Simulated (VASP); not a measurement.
These are PBE GGA, VASP's PBE PAW potentials (set 64) (plane waves; VASP 6.6.1) values and carry that method's errors.

The input files of a VASP run:

KPOINTS:
```
kpoints
0
Gamma
 9 9 6
```

**POSCAR**
```
PtTe2
1.0
  1.9998206382  -3.4637905674   0.0000000000
  1.9998206382   3.4637905674   0.0000000000
  0.0000000000   0.0000000000   5.2780519028
Te Pt
2 1
Cart
  1.9998206382   1.1545991650   1.3351024858
  1.9998206382  -1.1545991650   3.9429494170
  0.0000000000   0.0000000000   0.0000000000
```

### INCAR
```
SIGMA  =  0.1   ! width (eV)
IBRION  =  2
LASPH  =  T
NELM  =  100   ! most electronic steps
SYSTEM  =  PtTe2
GGA  =  PE   ! PBE
ENCUT  =  520   ! plane-wave cut-off (eV)
ISIF  =  4   ! ions and shape, fixed volume
EDIFFG  =  -0.01
ISMEAR  =  1
EDIFF  =  1E-7   ! SCF stop (eV)
LMAXMIX  =  6
LWAVE  =  F
LCHARG  =  F
LREAL  =  F   ! projection in real space or not
NSW  =  30   ! most ionic steps
PREC  =  Accurate
ALGO  =  Normal   ! blocked Davidson
```

POTCAR, in this order: Te Pt (PBE.64 set). Program: vasp_std.

Output of the run:

File OSZICAR:
```
       N       E                     dE             d eps       ncg     rms          rms(c)
DAV:   1     0.112732564366E+03    0.11273E+03   -0.94638E+03  1868   0.125E+03
DAV:   2    -0.933404405668E+01   -0.12207E+03   -0.11892E+03  2409   0.219E+02
DAV:   3    -0.138177179122E+02   -0.44837E+01   -0.44590E+01  2259   0.453E+01
DAV:   4    -0.138755179389E+02   -0.57800E-01   -0.57790E-01  2452   0.555E+00
DAV:   5    -0.138763801956E+02   -0.86226E-03   -0.86225E-03  2330   0.562E-01    0.139E+01
DAV:   6    -0.136005355906E+02    0.27584E+00   -0.23777E+00  1909   0.146E+01    0.928E+00
DAV:   7    -0.135055324104E+02    0.95003E-01   -0.60297E-01  1881   0.795E+00    0.387E+00
DAV:   8    -0.134797404129E+02    0.25792E-01   -0.64981E-02  1993   0.240E+00    0.880E-01
DAV:   9    -0.134779773281E+02    0.17631E-02   -0.10818E-02  2112   0.969E-01    0.316E-01
DAV:  10    -0.134781192800E+02   -0.14195E-03   -0.12811E-03  2191   0.278E-01    0.986E-02
DAV:  11    -0.134781070008E+02    0.12279E-04   -0.13046E-04  2343   0.102E-01    0.611E-02
DAV:  12    -0.134781068316E+02    0.16917E-06   -0.94093E-06  2077   0.233E-02    0.362E-02
DAV:  13    -0.134781061107E+02    0.72092E-06   -0.65734E-06  2112   0.207E-02    0.660E-03
DAV:  14    -0.134781058542E+02    0.25652E-06   -0.13238E-06  2336   0.900E-03    0.111E-03
DAV:  15    -0.134781059059E+02   -0.51790E-07   -0.86253E-08  1518   0.219E-03
   1 F= -.13478106E+02 E0= -.13477947E+02  d E =-.134781E+02
       N       E                     dE             d eps       ncg     rms          rms(c)
DAV:   1    -0.135278342193E+02   -0.49728E-01   -0.25729E+00  1902   0.101E+01    0.133E+00
DAV:   2    -0.135245424017E+02    0.32918E-02   -0.74731E-02  2042   0.194E+00    0.485E-01
DAV:   3    -0.135226839174E+02    0.18585E-02   -0.37493E-03  2366   0.477E-01    0.279E-01
DAV:   4    -0.135221203413E+02    0.56358E-03   -0.18234E-03  2112   0.311E-01    0.128E-01
DAV:   5    -0.135221192347E+02    0.11066E-05   -0.24907E-04  1958   0.129E-01    0.427E-02
DAV:   6    -0.135221186123E+02    0.62243E-06   -0.23710E-05  2273   0.399E-02    0.174E-02
DAV:   7    -0.135221180236E+02    0.58871E-06   -0.24274E-06  2028   0.142E-02    0.173E-03
DAV:   8    -0.135221180658E+02   -0.42250E-07   -0.11467E-07  1280   0.285E-03
   2 F= -.13522118E+02 E0= -.13522057E+02  d E =-.440122E-01
       N       E                     dE             d eps       ncg     rms          rms(c)
DAV:   1    -0.135398770913E+02   -0.17759E-01   -0.25583E+00  1902   0.102E+01    0.124E+00
DAV:   2    -0.135373375499E+02    0.25395E-02   -0.73762E-02  2007   0.190E+00    0.484E-01
DAV:   3    -0.135355209696E+02    0.18166E-02   -0.34938E-03  2503   0.455E-01    0.282E-01
DAV:   4    -0.135349726012E+02    0.54837E-03   -0.17167E-03  2091   0.306E-01    0.114E-01
DAV:   5    -0.135349743559E+02   -0.17547E-05   -0.23775E-04  1923   0.123E-01    0.399E-02
DAV:   6    -0.135349736389E+02    0.71706E-06   -0.21899E-05  2252   0.392E-02    0.172E-02
DAV:   7    -0.135349730593E+02    0.57957E-06   -0.19433E-06  2028   0.126E-02    0.278E-03
DAV:   8    -0.135349732007E+02   -0.14136E-06   -0.75001E-08  1126   0.237E-03    0.112E-03
DAV:   9    -0.135349731658E+02    0.34839E-07   -0.24006E-08   979   0.130E-03
   3 F= -.13534973E+02 E0= -.13535164E+02  d E =-.568673E-01
       N       E                     dE             d eps       ncg     rms          rms(c)
DAV:   1    -0.135351455666E+02   -0.17237E-03   -0.22052E-02  1895   0.951E-01    0.115E-01
DAV:   2    -0.135351326865E+02    0.12880E-04   -0.62708E-04  2035   0.174E-01    0.465E-02
DAV:   3    -0.135351189197E+02    0.13767E-04   -0.25998E-05  2511   0.390E-02    0.276E-02
DAV:   4    -0.135351156302E+02    0.32895E-05   -0.14757E-05  2063   0.285E-02    0.980E-03
DAV:   5    -0.135351159817E+02   -0.35142E-06   -0.18225E-06  1923   0.102E-02    0.344E-03
DAV:   6    -0.135351161673E+02   -0.18568E-06   -0.14000E-07  1176   0.327E-03    0.152E-03
DAV:   7    -0.135351161897E+02   -0.22402E-07   -0.18516E-08   958   0.125E-03
   4 F= -.13535116E+02 E0= -.13535281E+02  d E =-.570103E-01
       N       E                     dE             d eps       ncg     rms          rms(c)
DAV:   1    -0.135376444153E+02   -0.25282E-02   -0.10233E-01  1874   0.231E+00    0.240E-01
DAV:   2    -0.135363881847E+02    0.12562E-02   -0.34909E-03  2126   0.466E-01    0.140E-01
DAV:   3    -0.135361362600E+02    0.25192E-03   -0.56826E-04  2175   0.205E-01    0.622E-02
DAV:   4    -0.135360661037E+02    0.70156E-04   -0.20316E-04  2189   0.110E-01    0.395E-02
DAV:   5    -0.135360652213E+02    0.88241E-06   -0.22340E-05  1958   0.355E-02    0.862E-03
DAV:   6    -0.135360653770E+02   -0.15565E-06   -0.13822E-06  2274   0.932E-03    0.491E-03
DAV:   7    -0.135360654127E+02   -0.35700E-07   -0.27600E-07  1470   0.467E-03
   5 F= -.13536065E+02 E0= -.13536217E+02  d E =-.949223E-03
       N       E                     dE             d eps       ncg     rms          rms(c)
DAV:   1    -0.135368213255E+02   -0.75595E-03   -0.38251E-02  1874   0.141E+00    0.147E-01
DAV:   2    -0.135363484421E+02    0.47288E-03   -0.13234E-03  2126   0.287E-01    0.870E-02
DAV:   3    -0.135362539092E+02    0.94533E-04   -0.21377E-04  2168   0.126E-01    0.385E-02
DAV:   4    -0.135362270663E+02    0.26843E-04   -0.78204E-05  2189   0.678E-02    0.248E-02
DAV:   5    -0.135362267411E+02    0.32520E-06   -0.84572E-06  1951   0.219E-02    0.527E-03
DAV:   6    -0.135362267908E+02   -0.49630E-07   -0.53473E-07  2168   0.582E-03
   6 F= -.13536227E+02 E0= -.13536369E+02  d E =-.111060E-02
```

**OUTCAR**
```
------------------------ aborting loop because EDIFF is reached ----------------------------------------
  FORCE on cell =-STRESS in cart. coord.  units (eV):
  Direction    XX          YY          ZZ          XY          YZ          ZX
  --------------------------------------------------------------------------------------
  Total        1.3942690      1.3942686      1.3948828      0.0000000     -0.0000000      0.0000000
  in kB       30.5499725     30.5499635     30.5634230      0.0000000     -0.0000000      0.0000000
  external PRESSURE =      30.5544530 kB  Pullay stress =       0.0000000 kB
  volume of cell :       73.12
      direct lattice vectors                 reciprocal lattice vectors
     2.028989404 -3.514312220  0.000000000     0.246428098 -0.142275350  0.000000000
     2.028989404  3.514312220  0.000000000     0.246428098  0.142275350 -0.000000000
    -0.000000000  0.000000000  5.127388277    -0.000000000  0.000000000  0.195031066
  FREE ENERGIE OF THE ION-ELECTRON SYSTEM (eV)
  ---------------------------------------------------
  free  energy   TOTEN  =       -13.5362267908 eV

  energy  without entropy=      -13.5366527707  energy(sigma->0) =      -13.53636878

 reached required accuracy - stopping structural energy minimisation
```
(Selected blocks of OUTCAR.)

File CONTCAR:
```
PtTe2
   1.00000000000000
     2.0289894043023899   -3.5143122198947006    0.0000000000000000
     2.0289894043023899    3.5143122198947006    0.0000000000000000
    -0.0000000000000000    0.0000000000000001    5.1273882771928401
  Te              Pt
     2     1
Direct
     0.3333330000000032    0.6666669999999968    0.2645733695745944
     0.6666669999999968    0.3333330000000032    0.7354266304254058
     0.0000000000000000    0.0000000000000000    0.0000000000000000
```

The compound is PtTe2 in the 1T layered structure. This cell is one point of a volume scan, at 0.94 of the reference volume. Symmetry was kept, so distortions that lower it aren't found.
